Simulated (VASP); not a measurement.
These are PBEsol GGA, VASP's PBE PAW potentials (set 64) (plane waves; VASP 6.6.1) values and carry that method's errors.

A VASP calculation is set up with these files.

**KPOINTS**
```
kpoints
0
Gamma
9 9 4
```

INCAR:
```
EDIFF=1E-6   ! SCF stop (eV)
SIGMA=0.1
LASPH=T
NSW=40
GGA=PS
ISMEAR=1
ISIF=3
LMAXMIX=6   ! l cut-off of mixed one-centre charges
LCHARG=F
NELM=100
ALGO=Normal   ! blocked Davidson
ENCUT=500   ! plane-wave cut-off (eV)
EDIFFG=-0.02   ! ionic stop
SYSTEM=HgTe
LREAL=F
IBRION=2
LWAVE=F
PREC=Accurate
```

**POSCAR**
```
HgTe
1
    4.1695397887     0.0000000000    -0.0000000000
   -2.0847698943     3.6109275036    -0.0000000000
    0.0000000000    -0.0000000000     7.3263144170
Hg Te
2 2
Direct
  0.0000000000   0.0000000000   0.0000000000
  0.0000000000   0.0000000000   0.5000000000
  0.3333330000   0.6666670000   0.2500000000
  0.6666670000   0.3333330000   0.7500000000
```

POTCAR, in this order: Hg Te (PBE.64 set). Program: vasp_std.

Output

File OSZICAR:
```
       N       E                     dE             d eps       ncg     rms          rms(c)
DAV:   1     0.235943514625E+03    0.23594E+03   -0.16173E+04  1584   0.142E+03
DAV:   2     0.355134844685E+01   -0.23239E+03   -0.22588E+03  1740   0.325E+02
DAV:   3    -0.844539861420E+01   -0.11997E+02   -0.11776E+02  1878   0.730E+01
DAV:   4    -0.860322469815E+01   -0.15783E+00   -0.15774E+00  1972   0.760E+00
DAV:   5    -0.860522693707E+01   -0.20022E-02   -0.20022E-02  1942   0.830E-01    0.116E+01
DAV:   6    -0.817755805729E+01    0.42767E+00   -0.12774E+00  1704   0.127E+01    0.892E+00
DAV:   7    -0.817332545085E+01    0.42326E-02   -0.31548E-01  1734   0.336E+00    0.239E+00
DAV:   8    -0.816732139888E+01    0.60041E-02   -0.44866E-02  1716   0.218E+00    0.747E-01
DAV:   9    -0.816716650592E+01    0.15489E-03   -0.44559E-03  1758   0.673E-01    0.118E-01
DAV:  10    -0.816711592230E+01    0.50584E-04   -0.35581E-04  1812   0.225E-01    0.427E-02
DAV:  11    -0.816712128958E+01   -0.53673E-05   -0.49526E-05  1788   0.520E-02    0.502E-02
DAV:  12    -0.816712652585E+01   -0.52363E-05   -0.66625E-05  1712   0.746E-02    0.471E-02
DAV:  13    -0.816711984454E+01    0.66813E-05   -0.22870E-05  1670   0.495E-02    0.214E-02
DAV:  14    -0.816711999858E+01   -0.15403E-06   -0.18734E-06  1296   0.696E-03
   1 F= -.81671200E+01 E0= -.81663925E+01  d E =-.816712E+01
```

**OUTCAR**
```
------------------------ aborting loop because EDIFF is reached ----------------------------------------
  FORCE on cell =-STRESS in cart. coord.  units (eV):
  Direction    XX          YY          ZZ          XY          YZ          ZX
  --------------------------------------------------------------------------------------
  Total       -0.0014293     -0.0014293      0.0045313     -0.0000000      0.0000000      0.0000000
  in kB       -0.0207604     -0.0207604      0.0658177     -0.0000000      0.0000000      0.0000000
  external PRESSURE =       0.0080990 kB  Pullay stress =       0.0000000 kB
  volume of cell :      110.30
      direct lattice vectors                 reciprocal lattice vectors
     4.169539789  0.000000000  0.000000000     0.239834622  0.138468579  0.000000000
    -2.084769894  3.610927504  0.000000000     0.000000000  0.276937158  0.000000000
     0.000000000  0.000000000  7.326314417     0.000000000  0.000000000  0.136494278
 POSITION                                       TOTAL-FORCE (eV/Angst)
 -----------------------------------------------------------------------------------
      0.00000      0.00000      0.00000        -0.000000      0.000000     -0.000000
      0.00000      0.00000      3.66316         0.000000      0.000000     -0.000000
     -0.00000      2.40729      1.83158        -0.000000     -0.000000      0.000000
      2.08477      1.20364      5.49474         0.000000      0.000000      0.000000
 -----------------------------------------------------------------------------------
    total drift:                                0.000000     -0.000000      0.000000
  FREE ENERGIE OF THE ION-ELECTRON SYSTEM (eV)
  ---------------------------------------------------
  free  energy   TOTEN  =        -8.1671199986 eV

  energy  without entropy=       -8.1649375879  energy(sigma->0) =       -8.16639253

 reached required accuracy - stopping structural energy minimisation
```
(Selected blocks of OUTCAR.)

File OUTCAR:
```
 val. band max:        4.5317421702   @ k =   0.0000   0.0000   0.5000

 cond. band min:       4.5910656574   @ k =   0.3333   0.2222   0.2500


 Fermi energy:         4.5796051743

 k-point     1 :       0.0000    0.0000    0.0000
  band No.  band energies     occupation
      1      -7.7205      2.00000
      2      -6.5490      2.00000
      3      -2.7156      2.00000
      4      -2.5593      2.00000
      5      -2.5593      2.00000
      6      -2.4483      2.00000
      7      -2.1854      2.00000
      8      -2.1854      2.00000
      9      -2.1311      2.00000
     10      -2.1311      2.00000
     11      -1.9448      2.00000
     12      -1.9448      2.00000
     13      -1.0072      2.00000
     14       3.3758      2.00000
     15       3.3946      2.00000
     16       3.9958      2.00000
     17       3.9958      2.00000
     18       5.0381     -0.00000
     19       5.0381     -0.00000
     20       7.3470      0.00000
     21       9.4145      0.00000
     22       9.6512      0.00000

 k-point     2 :       0.1111   -0.0000    0.0000
  band No.  band energies     occupation
      1      -7.6144      2.00000
      2      -6.5366      2.00000
      3      -2.6040      2.00000
      4      -2.5494      2.00000
      5      -2.4806      2.00000
      6      -2.4385      2.00000
      7      -2.2259      2.00000
      8      -2.1636      2.00000
      9      -2.1502      2.00000
     10      -2.1249      2.00000
     11      -1.9612      2.00000
     12      -1.9430      2.00000
     13      -0.9639      2.00000
     14       2.1751      2.00000
     15       3.5352      2.00000
     16       3.7793      2.00000
     17       4.1284      2.00000
     18       4.9953     -0.00000
     19       5.1509     -0.00000
     20       8.0324      0.00000
     21       8.0508      0.00000
     22       9.3939      0.00000

 k-point     3 :       0.2222   -0.0000    0.0000
  band No.  band energies     occupation
      1      -7.3172      2.00000
...
```

This is a metal in this calculation: the "val. band max" and "cond. band min" are only the highest filled and lowest empty levels on the k-mesh, and their difference is no band gap. Band 18, for one, is empty at Γ but filled elsewhere.

Spin-orbit coupling is left out, though it shifts the bands of the heavy elements here.

The structure was generated: HgTe was put into the NiAs type type (P6_3/mmc), which need not be its known phase. It was relaxed first, which changed the volume by +15 %.
